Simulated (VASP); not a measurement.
The cell holds one ZrN (rock salt) (100) slab, with vacuum along c, ions free to move until forces fall under 0.03 eV/Å, no reconstruction beyond this cell, dipole correction on.

Given:

```xyz
8
Lattice="3.2496 0.0000 0.0000 0.0000 3.2496 0.0000 0.0000 0.0000 24.2427" Properties=species:S:1:pos:R:3 pbc="T T T"
Zr     0.0000     1.6248     8.7842
Zr     1.6248     0.0000    11.0079
Zr     0.0000     1.6248    13.2348
Zr     1.6248     0.0000    15.4585
N      0.0000     1.6248    10.9295
N      1.6248     0.0000     8.6305
N      0.0000     1.6248    15.6121
N      1.6248     0.0000    13.3132
```

These are PBE GGA, VASP's PBE PAW potentials (set 64) (plane waves; VASP) values and carry that method's errors. Settings: 450 eV cut-off, 9×9×1 Γ-centred mesh, first-order Methfessel-Paxton smearing of 0.10 eV, potentials Zr_sv N.

Slab and bulk use different k-meshes, so the surface energy is good to a few per cent at best.

### Question
Predict its surface energy, work function, band gap (on the k-mesh).

### Answer

```yaml
surface_energy: 1.41 J/m^2
work_function: 2.21 eV
band gap (on the k-mesh): none (metal, semimetal or under 0.01 eV)
```

The cell is a thin slab with vacuum, built from ZrN (rock salt): (100) face.
